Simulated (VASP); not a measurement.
# Ti12H (a cell with a defect) in VASP: single point with PBE

Aim: the single point of Ti12H (a cell with a defect) with PBE.

Everything below comes from runs of VASP 6.6.1. Logs are shortened: lines on timing, memory, paths and dates and some standing lists are left out, and cuts for length are marked.

**1. The cell of the first run**

The cell holds a defect, 13 atoms: a = 5.900 Å, b = 8.850 Å, c = 4.685 Å, α = 90.00°, β = 90.00°, γ = 120.00°.

**2. Single point, PBE**

Input file INCAR:

```
  ALGO = Normal
  EDIFF = 1E-6
  ENCUT = 520
  GGA = PE
  ISIF = 2
  ISMEAR = -1
  LASPH = T
  LCHARG = F
  LREAL = F
  LWAVE = F
  NBANDS = 84
  NELM = 60
  PREC = Accurate
  SIGMA = 0.15
```

Input file KPOINTS:

```
k-points
0
Gamma
  4 3 5
```

Input file POSCAR:

```
Ti12H
1.0
    5.9000000000      0.0000000000      0.0000000000
   -4.4250000000      7.6643250000      0.0000000000
    0.0000000000      0.0000000000      4.6846000000
Ti H
12 1
Direct
    0.0010928501      0.0020230092     -0.0003417581
    0.1676124548      0.2225381883      0.4996345472
   -0.0021994256      0.3318310484     -0.0003712163
    0.1608299322      0.5475077062      0.4996341203
   -0.0160310428      0.6608874232     -0.0003782607
    0.1628539323      0.8932653560      0.4996526918
    0.5069215165      0.0096872197     -0.0003671605
    0.6670260505      0.2238019656      0.4996236605
    0.5013549517      0.3342918000     -0.0003806088
    0.6639383597      0.5522041406      0.4996174700
    0.5071840343      0.6613082039     -0.0003780472
    0.6769591043      0.8936575628      0.4996603766
    0.3325238145      0.7768005663      0.4996104257
```

Potentials or basis: VASP PAW PBE potentials, release 64 (Ti_sv, H).

Run with:

```console
$ cat potpaw_PBE.64/Ti_sv/POTCAR potpaw_PBE.64/H/POTCAR > POTCAR
$ mpirun -np 1 vasp_std > vasp.out
```

OUTCAR:

```text
EDIFF = 1E-6
   ENCUT = 520
   GGA = PE
   ISIF = 2
   ISMEAR = -1
   LASPH = T
   LREAL = F
   NELM = 60
   PREC = Accurate

 ion  position               nearest neighbor table
   1  0.001  0.002  1.000-  12 2.87  12 2.87   6 2.87   6 2.87   2 2.89   2 2.89
   2  0.168  0.223  0.500-   1 2.89   1 2.89   4 2.90   9 2.90   3 2.90   9 2.90   3 2.90   6 2.90
                            12 2.90
   3  0.998  0.332  1.000-   4 2.87   4 2.87   7 2.87   8 2.89   8 2.89   2 2.90   2 2.90
   4  0.161  0.548  0.500-  13 1.76   3 2.87   3 2.87   8 2.89   2 2.90
   5  0.984  0.661  1.000-  11 2.81  10 2.86  10 2.86   9 2.87
   6  0.163  0.893  0.500-  13 1.76  12 2.87   1 2.87   1 2.87   2 2.90
   7  0.507  0.010  1.000-   8 2.86   8 2.86   3 2.87   9 2.89
   8  0.667  0.224  0.500-   7 2.86   7 2.86   3 2.89   3 2.89   4 2.89   9 2.89   9 2.89  10 2.92

   9  0.501  0.334  1.000-   5 2.87  10 2.88  10 2.88  11 2.88   7 2.89   8 2.89   8 2.89   2 2.90
                             2 2.90
  10  0.664  0.552  0.500-   5 2.86   5 2.86  11 2.86  11 2.86   9 2.88   9 2.88   8 2.92
  11  0.507  0.661  1.000-   5 2.81  10 2.86  10 2.86   9 2.88
  12  0.677  0.894  0.500-  13 1.76   6 2.87   1 2.87   1 2.87   2 2.90
  13  0.333  0.777  0.500-   4 1.76   6 1.76  12 1.76

  LATTYP: Found a simple monoclinic cell.
 ALAT       =     5.9000000000
 B/A-ratio  =     0.7940000000
 C/A-ratio  =     1.3228756849
 COS(beta)  =    -0.1889822323

  Lattice vectors:

 A1 = (   5.9000000000,   0.0000000000,   0.0000000000)
 A2 = (   0.0000000000,   0.0000000000,   4.6846000000)
 A3 = (  -1.4750000000,  -7.6643250000,   0.0000000000)

Analysis of symmetry for initial positions (statically):
=====================================================================
 Subroutine PRICEL returns:
 Original cell was already a primitive cell.

 Routine SETGRP: Setting up the symmetry group for a
 simple monoclinic supercell.

 Subroutine GETGRP returns: Found  1 space group operations
 (whereof  1 operations were pure point group operations)
 out of a pool of  4 trial point group operations.

The static configuration has the point symmetry C_1 .

Analysis of symmetry for dynamics (positions and initial velocities):
=====================================================================
 Subroutine PRICEL returns:
 Original cell was already a primitive cell.

 Routine SETGRP: Setting up the symmetry group for a
 simple monoclinic supercell.

 Subroutine GETGRP returns: Found  1 space group operations
 (whereof  1 operations were pure point group operations)
 out of a pool of  4 trial point group operations.

The dynamic configuration has the point symmetry C_1 .

 Subroutine INISYM returns: Found  1 space group operations
 (whereof  1 operations are pure point group operations),
 and found     1 'primitive' translations

----------------------------------------------------------------------------------------

                                     Primitive cell

  volume of cell :     211.8354

  direct lattice vectors                    reciprocal lattice vectors
     5.900000000  0.000000000  0.000000000     0.169491525  0.097855976  0.000000000
    -4.425000000  7.664325000  0.000000000     0.000000000  0.130474634  0.000000000
     0.000000000  0.000000000  4.684600000     0.000000000  0.000000000  0.213465397

  length of vectors
     5.900000000  8.850000153  4.684600000     0.195711955  0.130474634  0.213465397

  position of ions in fractional coordinates (direct lattice)
     0.001092850  0.002023009  0.999658242
     0.167612455  0.222538188  0.499634547
     0.997800574  0.331831048  0.999628784
     0.160829932  0.547507706  0.499634120
     0.983968957  0.660887423  0.999621739
     0.162853932  0.893265356  0.499652692
     0.506921517  0.009687220  0.999632840
     0.667026050  0.223801966  0.499623660
     0.501354952  0.334291800  0.999619391
     0.663938360  0.552204141  0.499617470
     0.507184034  0.661308204  0.999621953
     0.676959104  0.893657563  0.499660377
     0.332523815  0.776800566  0.499610426

  ion indices of the primitive-cell ions
   primitive index   ion index
                 1           1
                 2           2
                 3           3
                 4           4
                 5           5
                 6           6
                 7           7
                 8           8
                 9           9
                10          10
                11          11
                12          12
                13          13

----------------------------------------------------------------------------------------

 KPOINTS: k-points

Automatic generation of k-mesh.
 Grid dimensions read from file:
 generate k-points for:    4    3    5

 Generating k-lattice:

  Cartesian coordinates                     Fractional coordinates (reciprocal lattice)
     0.042372881  0.024463994  0.000000000     0.250000000  0.000000000  0.000000000
     0.000000000  0.043491545  0.000000000     0.000000000  0.333333333  0.000000000
     0.000000000  0.000000000  0.042693079     0.000000000  0.000000000  0.200000000

  Length of vectors
     0.048927989  0.043491545  0.042693079

  Shift w.r.t. Gamma in fractional coordinates (k-lattice)
     0.000000000  0.000000000  0.000000000

 Subroutine IBZKPT returns following result:
 ===========================================

 Found     31 irreducible k-points:

 Following reciprocal coordinates:
            Coordinates               Weight
  0.000000  0.000000  0.000000      1.000000
  0.250000  0.000000  0.000000      2.000000
  0.500000  0.000000  0.000000      1.000000
  0.000000  0.333333  0.000000      2.000000
  0.250000  0.333333  0.000000      2.000000
  0.500000  0.333333  0.000000      2.000000
[... 16 lines left out ...]
  0.500000  0.000000  0.400000      2.000000
  0.000000  0.333333  0.400000      2.000000
 [... further k-points ...]
   k-points           NKPTS =     31   k-points in BZ     NKDIM =     31   number of bands    NBANDS=     84
   number of dos      NEDOS =    301   number of ions     NIONS =     13
   total plane-waves  NPLWV = 120960
   dimension x,y,z NGX =    48 NGY =   70 NGZ =   36
   dimension x,y,z NGXF=    96 NGYF=  140 NGZF=   72
   ions per type =              12   1
   NGX,Y,Z   is equivalent  to a cutoff of  13.53, 13.15, 12.78 a.u.
   NGXF,Y,Z  is equivalent  to a cutoff of  27.05, 26.30, 25.55 a.u.
 SYSTEM =  unknown system
   PREC   = accura    normal or accurate (medium, high low for compatibility)
   ISTART =      0    job   : 0-new  1-cont  2-samecut
   ICHARG =      2    charge: 1-file 2-atom 10-const
   ISPIN  =      1    spin polarized calculation?
   LNONCOLLINEAR =      F non collinear calculations
   LSORBIT =      F    spin-orbit coupling
   LASPH  =      T    aspherical Exc in radial PAW
   ENCUT  =  520.0 eV  38.22 Ry    6.18 a.u.  10.97 16.46  8.71*2*pi/ulx,y,z
   NELM   =     60;   NELMIN=  2; NELMDL= -5     # of ELM steps
   EDIFF  = 0.1E-05   stopping-criterion for ELM
   LREAL  =      F    real-space projection
   EDIFFG = 0.1E-04   stopping-criterion for IOM
   NSW    =      0    number of steps for IOM
   IBRION =     -1    ionic relax: 0-MD 1-quasi-New 2-CG
   NFREE  =      0    steps in history (QN), initial steepest desc. (CG)
   ISIF   =      2    stress and relaxation
   ISYM   =      2    0-nonsym 1-usesym 2-fastsym
   POTIM  = 0.5000    time-step for ionic-motion
   TEBEG  =    0.0;   TEEND  =   0.0 temperature during run
   PSTRESS=    0.0 pullay stress
   NELECT =     145.0000    total number of electrons
   NUPDOWN=      -1.0000    fix difference up-down
   EMIN   =  10.00;   EMAX   =-10.00  energy-range for DOS
   EFERMI =   0.00;   METHOD = LEGACY
   ISMEAR =    -1;   SIGMA  =   0.15  broadening in eV -4-tet -1-fermi 0-gaus
   EFERMI_NEDOS =   21; number of points for ismear=-14 and -15
   IALGO  =     38    algorithm
   IMIX   =      4    mixing-type and parameters
     AMIX     =   0.40;   BMIX     =  1.00
     AMIX_MAG =   1.60;   BMIX_MAG =  1.00
  volume/ion in A,a.u.               =      16.30       109.96
  Fermi-wavevector in a.u.,A,eV,Ry     =   1.442773  2.726446 28.321806  2.081594
  Thomas-Fermi vector in A             =   2.561256
   LORBIT       =      0    0 simple, 1 ext, 2 COOP (PROOUT), +10 PAW based schemes
   GGA     = PE    functional components
   LHFCALC =     F    Hartree Fock is set to
   AEXX    =    0.0000 exact exchange contribution
   IVDW    =     0    specifies the selected vdW correction
   LEPSILON=     F    determine dielectric tensor
   LRPA    =     F    only Hartree local field effects (RPA)
 non-spin polarized calculation
  energy-cutoff  :      520.00
  volume of cell :      211.84
 maximum number of plane-waves:      5724
 NGX is ok and might be reduce to    48
   NGX = 21   NGY = 33   NGZ = 17

 number of electron     145.0000000 magnetization

 Free energy of the ion-electron system (eV)
  ---------------------------------------------------
  ext. energy  EPLUGINS =         0.00000000
  ---------------------------------------------------
  free energy    TOTEN  =       -97.76393738 eV

  energy without entropy =      -96.59605091  energy(sigma->0) =      -97.17999414

 E-fermi :   8.1725     XC(G=0): -11.4656

 val. band max:        8.1470365056   @ k =   0.2500   0.0000   0.2000
 cond. band min:       8.1879000545   @ k =   0.0000  -0.3333   0.4000
 fundamental gap:      0.0408635489
 Fermi energy:         8.1725146562

 k-point     1 :       0.0000    0.0000    0.0000
  band No.  band energies     occupation
      1     -48.6368      2.00000
      2     -48.5866      2.00000
      3     -48.5572      2.00000
      4     -48.5402      2.00000
      5     -48.5103      2.00000
      6     -48.4922      2.00000
[... 2077 lines left out ...]
     83       9.1125      0.00379
     84       9.1790      0.00243

 [... further k-points ...]

------------------------ aborting loop because EDIFF is reached ----------------------------------------

  FORCE on cell =-STRESS in cart. coord.  units (eV):
  Direction    XX          YY          ZZ          XY          YZ          ZX
  --------------------------------------------------------------------------------------
  -------------------------------------------------------------------------------------
  Total        1.1459680      1.4146289      0.8904497      0.0243182      0.0003503      0.0002265
  in kB        8.6673159     10.6992827      6.7347505      0.1839266      0.0026491      0.0017132
  external PRESSURE =       8.7004497 kB  Pullay stress =       0.0000000 kB

 VOLUME and BASIS-vectors are now :
 -----------------------------------------------------------------------------
  energy-cutoff  :      520.00
  volume of cell :      211.84
      direct lattice vectors                 reciprocal lattice vectors
     5.900000000  0.000000000  0.000000000     0.169491525  0.097855976  0.000000000
    -4.425000000  7.664325000  0.000000000     0.000000000  0.130474634  0.000000000
     0.000000000  0.000000000  4.684600000     0.000000000  0.000000000  0.213465397

 POSITION                                       TOTAL-FORCE (eV/Angst)
 -----------------------------------------------------------------------------------
     -0.00250      0.01550      4.68300         0.006807     -0.011689     -0.000093
      0.00418      1.70561      2.34059         0.001662      0.011191      0.000052
      4.41867      2.54326      4.68286         0.006103     -0.000215      0.000050
     -1.47382      4.19628      2.34059        -0.000054     -0.024091     -0.000028
      2.88099      5.06526      4.68283        -0.006093     -0.000351      0.000041
     -2.99186      6.84628      2.34067        -0.025819      0.001176     -0.000004
      2.94797      0.07425      4.68288        -0.004366      0.013613      0.000100
      2.94513      1.71529      2.34054        -0.000673      0.001672      0.000092
      1.47875      2.56212      4.68282        -0.009673      0.011284      0.000071
      1.47373      4.23227      2.34051        -0.000342     -0.001561      0.000077
      0.06610      5.06848      4.68283         0.005267     -0.000196      0.000103
      0.03962      6.84928      2.34071         0.021485      0.007481     -0.000130
     -1.47545      5.95365      2.34048         0.005696     -0.008312     -0.000331
 -----------------------------------------------------------------------------------
    total drift:                                0.000139      0.000253     -0.000193

  FREE ENERGIE OF THE ION-ELECTRON SYSTEM (eV)
  ---------------------------------------------------
  free  energy   TOTEN  =       -97.7639373753 eV

  energy  without entropy=      -96.5960509129  energy(sigma->0) =      -97.17999414
```

Wall time 24 min (1 thread of Intel Xeon Platinum 8259CL at 2.50GHz (Skylake/Cascade Lake), shared host); peak memory 0.57 GiB.

Results:

| Property | Result |
| --- | --- |
| Free energy | -97.7639 eV |
| Pressure | 0.9 GPa |
| Largest force | 0.026 eV/Å |
| Band gap on the k mesh | zero (an odd number of electrons rules out a gap without spin polarisation) |

Forces in eV/Å, atoms in the order of the input:
```
Ti   0.007 -0.012  0.000
Ti   0.002  0.011  0.000
Ti   0.006  0.000  0.000
Ti   0.000 -0.024  0.000
Ti  -0.006  0.000  0.000
Ti  -0.026  0.001  0.000
Ti  -0.004  0.014  0.000
Ti  -0.001  0.002  0.000
Ti  -0.010  0.011  0.000
Ti   0.000 -0.002  0.000
Ti   0.005  0.000  0.000
Ti   0.021  0.007  0.000
H    0.006 -0.008  0.000
```

Stress tensor (GPa, compression positive):
```
0.87 0.02 0.00
0.02 1.07 0.00
0.00 0.00 0.67
```

Levels at points of the mesh, in eV from the Fermi level:
```csv
k point,band 69,band 70,band 71,band 72,band 73,band 74,band 75,band 76
"(0.00, 0.00, 0.00)",-0.61,-0.49,0.22,0.37,0.42,0.57,0.62,0.65
"(0.50, 0.00, 0.00)",-0.79,-0.60,-0.49,-0.42,0.15,0.31,0.43,0.46
```

Caveat: the highest band is partly filled, so the run has too few bands.

The gap in the log of VASP goes by the Fermi energy; the results here count the filled bands.